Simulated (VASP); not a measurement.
# NaSr8Hf8O24 (a cell with a defect) in VASP: single point with PBEsol

Aim: the single point of NaSr8Hf8O24 (a cell with a defect) with PBEsol.

Everything below comes from runs of VASP 6.6.1. Logs are shortened: lines on timing, memory, paths and dates and some standing lists are left out, and cuts for length are marked.

**1. The cell of the first run**

The cell holds a defect, 41 atoms: a = 8.211 Å, b = 8.211 Å, c = 8.211 Å, α = 90.00°, β = 90.00°, γ = 90.00°.

**2. Single point, PBEsol**

The input, INCAR:

```
SYSTEM = NaSr8Hf8O24
PREC = Accurate ; ENCUT = 520
EDIFF = 1E-6 ; ISMEAR = -1
SIGMA = 0.05 ; LREAL = Auto
LASPH = .TRUE. ; NELM = 120
ALGO = Normal ; ISIF = 2
LWAVE = .FALSE. ; LCHARG = .TRUE.
GGA = PS ; LELF = .TRUE.
LVHAR = .TRUE. ; NELECT = 310.0
ISYM = 0 ; NBANDS = 182
GGA_COMPAT = .FALSE.
```

The input, KPOINTS:

```
Automatic mesh
0
Gamma
  1 1 1
  0.25 0.25 0.25
```

The input, POSCAR:

```
NaSr8Hf8O24
1.0
    8.2111320000      0.0000000000      0.0000000000
    0.0000000000      8.2111320000      0.0000000000
    0.0000000000      0.0000000000      8.2111320000
Sr Hf O Na
8 8 24 1
Direct
    0.9935910000      0.9821410000      0.9949330000
    0.9939900000      0.9747340000      0.4757580000
    0.9935250000      0.4852840000      0.0001210000
    0.9941320000      0.4804880000      0.4888710000
    0.4937210000      0.0088880000      0.0138040000
    0.4935340000      0.0044560000      0.5229740000
    0.4938050000      0.5005640000      0.9121740000
    0.4936510000      0.5238190000      0.5232640000
    0.2395330000      0.2347920000      0.2556390000
    0.2394130000      0.2438220000      0.7524750000
    0.2430900000      0.7379150000      0.2469260000
    0.2383220000      0.7546770000      0.7466360000
    0.7480810000      0.2345720000      0.2558900000
    0.7480560000      0.2436950000      0.7523910000
    0.7445020000      0.7378890000      0.2471290000
    0.7490470000      0.7547460000      0.7465730000
    0.2895810000      0.2865230000      0.0075480000
    0.2012420000      0.2043450000      0.5062080000
    0.2116480000      0.7084340000      0.9961050000
    0.2706870000      0.7857540000      0.4970780000
    0.6986500000      0.2870150000      0.0076510000
    0.7863940000      0.2027360000      0.5063220000
    0.7753140000      0.7076040000      0.9960450000
    0.7163500000      0.7871900000      0.4969430000
    0.9937490000      0.2634950000      0.2184440000
    0.9939010000      0.2404560000      0.8048740000
    0.9935940000      0.7186160000      0.2803330000
    0.9935530000      0.7846790000      0.7178930000
    0.4938150000      0.2043550000      0.2895640000
    0.4940500000      0.2678080000      0.7118340000
    0.4936470000      0.7369440000      0.2102520000
    0.4935480000      0.7388800000      0.7543240000
    0.2175690000      0.9888530000      0.2134730000
    0.2679330000      0.0002420000      0.7952870000
    0.2549720000      0.4885680000      0.3049620000
    0.2352670000      0.4996620000      0.7189040000
    0.7696780000      0.9888960000      0.2121740000
    0.7198130000      0.9999710000      0.7966230000
    0.7326090000      0.4885340000      0.3064420000
    0.7521840000      0.4994240000      0.7177370000
    0.4940440000      0.4574650000      0.2022480000
```

Potentials or basis: VASP PAW PBE potentials, release 64 (Sr_sv, Hf_pv, O, Na_pv).

Started as:

```sh
> cat potpaw_PBE.64/Sr_sv/POTCAR potpaw_PBE.64/Hf_pv/POTCAR potpaw_PBE.64/O/POTCAR potpaw_PBE.64/Na_pv/POTCAR > POTCAR
> mpirun -np 1 vasp_std > vasp.out
```

OUTCAR:

```text
SYSTEM = NaSr8Hf8O24
   PREC = Accurate
   ENCUT = 520
   EDIFF = 1E-6
   ISMEAR = -1
   LREAL = Auto
   LASPH = .TRUE.
   NELM = 120
   ISIF = 2
   GGA = PS
   NELECT = 310.0
   ISYM = 0

 ion  position               nearest neighbor table
   1  0.994  0.982  0.995-  37 2.56  33 2.57  26 2.63  38 2.78  34 2.79  28 2.79  19 2.87  23 2.88
                            25 2.95  27 3.19  16 3.42  12 3.42  21 3.48  17 3.49  15 3.53  11 3.54
   2  0.994  0.975  0.476-  28 2.53  22 2.54  18 2.55  27 2.65  24 2.76  20 2.76  33 2.83  37 2.84
                            25 3.18  11 3.39  15 3.39  13 3.45   9 3.45  34 3.46  38 3.47  26 3.47
   3  0.994  0.485  0.000-  25 2.56  23 2.56  19 2.56  26 2.57  21 2.92  17 2.93  27 2.99  36 3.05
                            40 3.05  35 3.30  39 3.30  28 3.38  14 3.48  10 3.48  15 3.55  11 3.55
   4  0.994  0.480  0.489-  27 2.60  39 2.62  35 2.62  40 2.74  36 2.74  18 2.84  25 2.85  22 2.85
                            28 3.13  26 3.26  20 3.38  24 3.40   9 3.43  13 3.44  10 3.54  14 3.54
   5  0.494  0.009  0.014-  38 2.58  34 2.58  31 2.75  29 2.78  37 2.80  33 2.80  17 2.83  21 2.84
                            32 3.07  30 3.27  19 3.39  23 3.39   9 3.43  13 3.43  14 3.56  10 3.56
   6  0.494  0.004  0.523-  29 2.52  24 2.56  20 2.57  30 2.66  32 2.89  34 2.90  22 2.91  18 2.91
                            38 2.92  31 3.38  33 3.41  37 3.42  10 3.43  14 3.43  12 3.46  16 3.46
   7  0.494  0.501  0.912-  32 2.35  41 2.41  30 2.52  17 2.55  21 2.55  36 2.65  40 2.66  23 2.95
                            19 2.96  31 3.12   8 3.20  10 3.24  14 3.24  16 3.26  12 3.26  11 3.95
   8  0.494  0.524  0.523-  32 2.59  30 2.61  40 2.66  39 2.67  36 2.67  35 2.67  41 2.69  20 2.83
                            24 2.84  31 3.11   7 3.20  29 3.25  12 3.37  16 3.37  11 3.53  15 3.53
   9  0.240  0.235  0.256-  25 2.05  33 2.06  18 2.10  17 2.12  29 2.12  35 2.13  41 2.81   5 3.43
                             4 3.43   2 3.45   3 3.57   6 3.57   1 3.60   8 3.85   7 4.13
  10  0.239  0.244  0.752-  34 2.04  26 2.06  18 2.07  36 2.12  30 2.13  17 2.16   7 3.24   6 3.43
                             3 3.48   4 3.54   1 3.56   5 3.56   8 3.63   2 3.76
  11  0.243  0.738  0.247-  27 2.07  31 2.08  33 2.09  19 2.09  20 2.10  35 2.10  41 3.11   2 3.39
                             8 3.53   1 3.54   4 3.55   3 3.55   5 3.58   6 3.76   7 3.95
  12  0.238  0.755  0.747-  28 2.04  34 2.07  20 2.08  19 2.09  32 2.10  36 2.11   7 3.26   8 3.37
                             1 3.42   6 3.46   2 3.50   3 3.64   5 3.68   4 3.68
  13  0.748  0.235  0.256-  25 2.05  37 2.06  22 2.10  29 2.12  21 2.12  39 2.13  41 2.81   5 3.43
                             4 3.44   2 3.45   3 3.57   6 3.57   1 3.60   8 3.85   7 4.13
  14  0.748  0.244  0.752-  38 2.05  26 2.06  22 2.07  40 2.12  30 2.12  21 2.16   7 3.24   6 3.43
                             3 3.48   4 3.54   1 3.56   5 3.56   8 3.63   2 3.76
  15  0.745  0.738  0.247-  27 2.07  31 2.08  37 2.09  23 2.09  24 2.10  39 2.11  41 3.11   2 3.39
                             8 3.53   1 3.53   3 3.55   4 3.55   5 3.59   6 3.76   7 3.95
  16  0.749  0.755  0.747-  28 2.04  38 2.07  24 2.08  23 2.10  32 2.10  40 2.11   7 3.26   8 3.37
                             1 3.42   6 3.46   2 3.50   3 3.64   5 3.68   4 3.69
  17  0.290  0.287  0.008-   9 2.12  10 2.16   7 2.55   5 2.83   3 2.93   1 3.49
  18  0.201  0.204  0.506-  10 2.07   9 2.10   2 2.55   4 2.84   6 2.91
  19  0.212  0.708  0.996-  11 2.09  12 2.09   3 2.56   1 2.87   7 2.96   5 3.39
  20  0.271  0.786  0.497-  12 2.08  11 2.10   6 2.57   2 2.76   8 2.83   4 3.38
  21  0.699  0.287  0.008-  13 2.12  14 2.16   7 2.55   5 2.84   3 2.92   1 3.48
  22  0.786  0.203  0.506-  14 2.07  13 2.10   2 2.54   4 2.85   6 2.91
  23  0.775  0.708  0.996-  15 2.09  16 2.10   3 2.56   1 2.88   7 2.95   5 3.39
  24  0.716  0.787  0.497-  16 2.08  15 2.10   6 2.56   2 2.76   8 2.84   4 3.40
  25  0.994  0.263  0.218-  13 2.05   9 2.05   3 2.56   4 2.85   1 2.95   2 3.18
  26  0.994  0.240  0.805-  10 2.06  14 2.06   3 2.57   1 2.63   4 3.26   2 3.47
  27  0.994  0.719  0.280-  15 2.07  11 2.07   4 2.60   2 2.65   3 2.99   1 3.19
  28  0.994  0.785  0.718-  16 2.04  12 2.04   2 2.53   1 2.79   4 3.13   3 3.38
  29  0.494  0.204  0.290-  13 2.12   9 2.12  41 2.20   6 2.52   5 2.78   8 3.25
  30  0.494  0.268  0.712-  14 2.12  10 2.13   7 2.52   8 2.61   6 2.66   5 3.27
  31  0.494  0.737  0.210-  11 2.08  15 2.08  41 2.30   5 2.75   8 3.11   7 3.12   6 3.38
  32  0.494  0.739  0.754-  12 2.10  16 2.10   7 2.35   8 2.59   6 2.89   5 3.07
  33  0.218  0.989  0.213-   9 2.06  11 2.09   1 2.57   5 2.80   2 2.83   6 3.41
  34  0.268  0.000  0.795-  10 2.04  12 2.07   5 2.58   1 2.79   6 2.90   2 3.46
  35  0.255  0.489  0.305-  11 2.10   9 2.13  41 2.15   4 2.62   8 2.67   3 3.30
  36  0.235  0.500  0.719-  12 2.11  10 2.12   7 2.65   8 2.67   4 2.74   3 3.05
  37  0.770  0.989  0.212-  13 2.06  15 2.09   1 2.56   5 2.80   2 2.84   6 3.42
  38  0.720  1.000  0.797-  14 2.05  16 2.07   5 2.58   1 2.78   6 2.92   2 3.47
  39  0.733  0.489  0.306-  15 2.11  13 2.13  41 2.15   4 2.62   8 2.67   3 3.30
  40  0.752  0.499  0.718-  16 2.11  14 2.12   7 2.66   8 2.66   4 2.74   3 3.05
  41  0.494  0.457  0.202-  35 2.15  39 2.15  29 2.20  31 2.30   7 2.41   8 2.69  13 2.81   9 2.81
                            15 3.11  11 3.11

IMPORTANT INFORMATION: All symmetrisations will be switched off!
NOSYMM: (Re-)initialisation of all symmetry stuff for point group C_1.

----------------------------------------------------------------------------------------

                                     Primitive cell

  volume of cell :     553.6166

  direct lattice vectors                    reciprocal lattice vectors
     8.211132000  0.000000000  0.000000000     0.121785888  0.000000000  0.000000000
[... 124 lines left out ...]
  0.250000 -0.250000  0.250000      2.000000
   k-points           NKPTS =      4   k-points in BZ     NKDIM =      4   number of bands    NBANDS=    182
   number of dos      NEDOS =    301   number of ions     NIONS =     41
   total plane-waves  NPLWV = 262144
   dimension x,y,z NGX =    64 NGY =   64 NGZ =   64
   dimension x,y,z NGXF=   128 NGYF=  128 NGZF=  128
   ions per type =               8   8  24   1
   NGX,Y,Z   is equivalent  to a cutoff of  12.96, 12.96, 12.96 a.u.
   NGXF,Y,Z  is equivalent  to a cutoff of  25.92, 25.92, 25.92 a.u.
 SYSTEM =  NaSr8Hf8O24
   PREC   = accura    normal or accurate (medium, high low for compatibility)
   ISTART =      0    job   : 0-new  1-cont  2-samecut
   ICHARG =      2    charge: 1-file 2-atom 10-const
   ISPIN  =      1    spin polarized calculation?
   LNONCOLLINEAR =      F non collinear calculations
   LSORBIT =      F    spin-orbit coupling
   LASPH  =      T    aspherical Exc in radial PAW
   ENCUT  =  520.0 eV  38.22 Ry    6.18 a.u.  15.27 15.27 15.27*2*pi/ulx,y,z
   NELM   =    120;   NELMIN=  2; NELMDL= -5     # of ELM steps
   EDIFF  = 0.1E-05   stopping-criterion for ELM
   LREAL  =      T    real-space projection
   EDIFFG = 0.1E-04   stopping-criterion for IOM
   NSW    =      0    number of steps for IOM
   IBRION =     -1    ionic relax: 0-MD 1-quasi-New 2-CG
   NFREE  =      0    steps in history (QN), initial steepest desc. (CG)
   ISIF   =      2    stress and relaxation
   ISYM   =      0    0-nonsym 1-usesym 2-fastsym
   POTIM  = 0.5000    time-step for ionic-motion
   TEBEG  =    0.0;   TEEND  =   0.0 temperature during run
   PSTRESS=    0.0 pullay stress
   NELECT =     310.0000    total number of electrons
   NUPDOWN=      -1.0000    fix difference up-down
   EMIN   =  10.00;   EMAX   =-10.00  energy-range for DOS
   EFERMI =   0.00;   METHOD = LEGACY
   ISMEAR =    -1;   SIGMA  =   0.05  broadening in eV -4-tet -1-fermi 0-gaus
   EFERMI_NEDOS =   21; number of points for ismear=-14 and -15
   IALGO  =     38    algorithm
   IMIX   =      4    mixing-type and parameters
     AMIX     =   0.40;   BMIX     =  1.00
     AMIX_MAG =   1.60;   BMIX_MAG =  1.00
  volume/ion in A,a.u.               =      13.50        91.12
  Fermi-wavevector in a.u.,A,eV,Ry     =   1.349353  2.549908 24.772869  1.820754
  Thomas-Fermi vector in A             =   2.476947
   LORBIT       =      0    0 simple, 1 ext, 2 COOP (PROOUT), +10 PAW based schemes
   GGA     = PS    functional components
   LHFCALC =     F    Hartree Fock is set to
   AEXX    =    0.0000 exact exchange contribution
   IVDW    =     0    specifies the selected vdW correction
   LEPSILON=     F    determine dielectric tensor
   LRPA    =     F    only Hartree local field effects (RPA)
 non-spin polarized calculation
  energy-cutoff  :      520.00
  volume of cell :      553.62
 maximum number of plane-waves:     14868
 NGX is ok and might be reduce to    64
   NGX = 31   NGY = 31   NGZ = 31

 number of electron     310.0000015 magnetization

 Free energy of the ion-electron system (eV)
  ---------------------------------------------------
  ext. energy  EPLUGINS =         0.00000000
  ---------------------------------------------------
  free energy    TOTEN  =      -366.10184299 eV

  energy without entropy =     -366.10184299  energy(sigma->0) =     -366.10184299

 E-fermi :   3.2483     XC(G=0): -11.0551

 val. band max:        2.0080979415   @ k =  -0.2500   0.2500   0.2500
 cond. band min:       6.5844974282   @ k =   0.2500  -0.2500   0.2500
 fundamental gap:      4.5763994867
 Fermi energy:         3.2482783223

 k-point     1 :       0.2500    0.2500    0.2500
  band No.  band energies     occupation
      1     -30.4197      2.00000
      2     -30.3085      2.00000
      3     -30.1882      2.00000
      4     -30.1687      2.00000
      5     -30.1617      2.00000
      6     -30.0791      2.00000
[... 669 lines left out ...]
    166       7.8947      0.00000
    167       7.9341      0.00000
 [bands above 167 left out]

------------------------ aborting loop because EDIFF is reached ----------------------------------------

  FORCE on cell =-STRESS in cart. coord.  units (eV):
  Direction    XX          YY          ZZ          XY          YZ          ZX
  --------------------------------------------------------------------------------------
  -------------------------------------------------------------------------------------
  Total      -13.9746157    -16.5713395    -14.0029740     -0.0095097     -0.9203186     -0.0086268
  in kB      -40.4428130    -47.9577827    -40.5248824     -0.0275212     -2.6634201     -0.0249662
  external PRESSURE =     -42.9751594 kB  Pullay stress =       0.0000000 kB

 VOLUME and BASIS-vectors are now :
 -----------------------------------------------------------------------------
  energy-cutoff  :      520.00
  volume of cell :      553.62
      direct lattice vectors                 reciprocal lattice vectors
     8.211132000  0.000000000  0.000000000     0.121785888  0.000000000  0.000000000
     0.000000000  8.211132000  0.000000000     0.000000000  0.121785888  0.000000000
     0.000000000  0.000000000  8.211132000     0.000000000  0.000000000  0.121785888

 POSITION                                       TOTAL-FORCE (eV/Angst)
 -----------------------------------------------------------------------------------
      8.15851      8.06449      8.16953         0.002283     -0.006720      0.003218
      8.16178      8.00367      3.90651        -0.000177      0.020729     -0.012555
      8.15796      3.98473      0.00099         0.004413      0.003400     -0.008770
      8.16295      3.94535      4.01418        -0.009056     -0.006410      0.033135
      4.05401      0.07298      0.11335         0.005052     -0.000427     -0.003425
      4.05247      0.03659      4.29421        -0.000959     -0.000134      0.009921
[... 33 lines left out ...]
      6.17628      4.10084      5.89343         0.003104      0.009990      0.047455
      4.05666      3.75631      1.66069         0.005186     -0.005814     -0.009233
 -----------------------------------------------------------------------------------
    total drift:                                0.002211     -0.026388      0.011130

  FREE ENERGIE OF THE ION-ELECTRON SYSTEM (eV)
  ---------------------------------------------------
  free  energy   TOTEN  =      -366.1018429934 eV

  energy  without entropy=     -366.1018429933  energy(sigma->0) =     -366.10184299
```

Run time: 17 min. Hardware: 1 thread of Oxide Virtual Turin-like, shared host; peak memory 0.7 GiB.

Results:

* Free energy: -366.1018 eV
* Largest force: 0.113 eV/Å

Forces in eV/Å, atoms in the order of the input:
```
Sr   0.002 -0.007  0.003
Sr   0.000  0.021 -0.013
Sr   0.004  0.003 -0.009
Sr  -0.009 -0.006  0.033
Sr   0.005  0.000 -0.003
Sr  -0.001  0.000  0.010
Sr   0.005  0.014  0.044
Sr   0.000 -0.003 -0.036
Hf  -0.007  0.012  0.015
Hf   0.024  0.022  0.005
Hf  -0.034  0.005  0.003
Hf   0.012  0.020  0.011
Hf   0.006  0.017  0.013
Hf  -0.004  0.008  0.006
Hf   0.011  0.016  0.003
Hf  -0.029  0.011  0.002
O   -0.085 -0.074  0.006
O    0.055  0.035  0.010
O    0.057  0.052  0.010
O   -0.034 -0.048 -0.003
O    0.074 -0.067  0.006
O   -0.061  0.057  0.005
O   -0.061  0.045  0.013
O    0.047 -0.072  0.011
O    0.002 -0.044  0.055
O   -0.012 -0.008 -0.091
O    0.008  0.025 -0.056
O    0.014 -0.064  0.045
O    0.003  0.037 -0.039
O   -0.020 -0.042  0.043
O    0.015  0.013  0.055
O    0.019  0.065 -0.031
O    0.053  0.008  0.044
O   -0.059 -0.019 -0.063
O   -0.046 -0.007 -0.058
O    0.000 -0.021  0.019
O   -0.054 -0.010  0.070
O    0.056  0.007 -0.089
O    0.034 -0.006 -0.090
O    0.003  0.010  0.047
Na   0.005 -0.006 -0.009
```

Caveat: the cell carries a net charge on a neutralising background, which shifts energy and pressure; the cell is charged against a uniform background, so pressure and absolute levels hang on convention; the PAW data sets were made with another functional, which shifts forces and pressure a little; spin-orbit coupling is left out, which moves the levels of the heavy elements.
